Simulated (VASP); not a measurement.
Runs of VASP 6.6.1 on HfO2. The structure is cubic, space group Fm-3m (No. 225). The conventional cell has a = 5.300 Å, b = 5.300 Å, c = 5.300 Å, α = 90.00°, β = 90.00°, γ = 90.00°. Hf (site symmetry m-3m) is surrounded by 8 O at 2.29 Å. Around O (site symmetry -43m) lie 4 Hf at 2.29 Å. The cell was built by a generator and needn't be a form met in nature.

```tsv
level	potentials or basis	grid for exact exchange (PRECFOCK)	screening parameter	gap on the mesh (eV)	pressure (GPa)
LDA	VASP PAW LDA potentials, release 64 (Hf_pv, O)	-	-	3.24	-36.4
HSE06	VASP PAW PBE potentials, release 64 (Hf_pv, O)	Fast	0.2 1/A	4.94	-32.1
PBE	VASP PAW PBE potentials, release 64 (Hf_pv, O)	-	-	(a)	-25.3
PBEsol	VASP PAW PBE potentials, release 64 (Hf_pv, O)	-	-	3.33	-31.5
```

Alike in all rows: task single point; no spin polarisation; cell as given; k mesh 6 × 6 × 6; cutoff (eV) 700; smearing gaussian 0.05 eV.

Task: Fill in the values left out.

Result: (a) 3.44.

Caveats: spin-orbit coupling is left out, which moves the levels of the heavy elements; the pressure on the cell as given is tens of GPa (some runs); the PAW data sets were made with another functional, which shifts forces and pressure a little (some runs); so large a pressure means that the cell lies far from this level's equilibrium, or that cutoff or potentials fall short (some runs).

A k mesh can miss the band edges, and the runs leave out spin-orbit coupling on Hf.

Wall times with 3 atoms in the input: LDA single point, 5.2 s; PBEsol single point, 6.2 s; PBE single point, 7.1 s; HSE06 single point, 20 min. They ran on one MPI rank of Intel Xeon 6975P-C (Granite Rapids). Launch command: `mpirun -np 1 vasp_std > vasp.out`. Each time covers all that its run computed. The hosts were shared, so the times are rough.
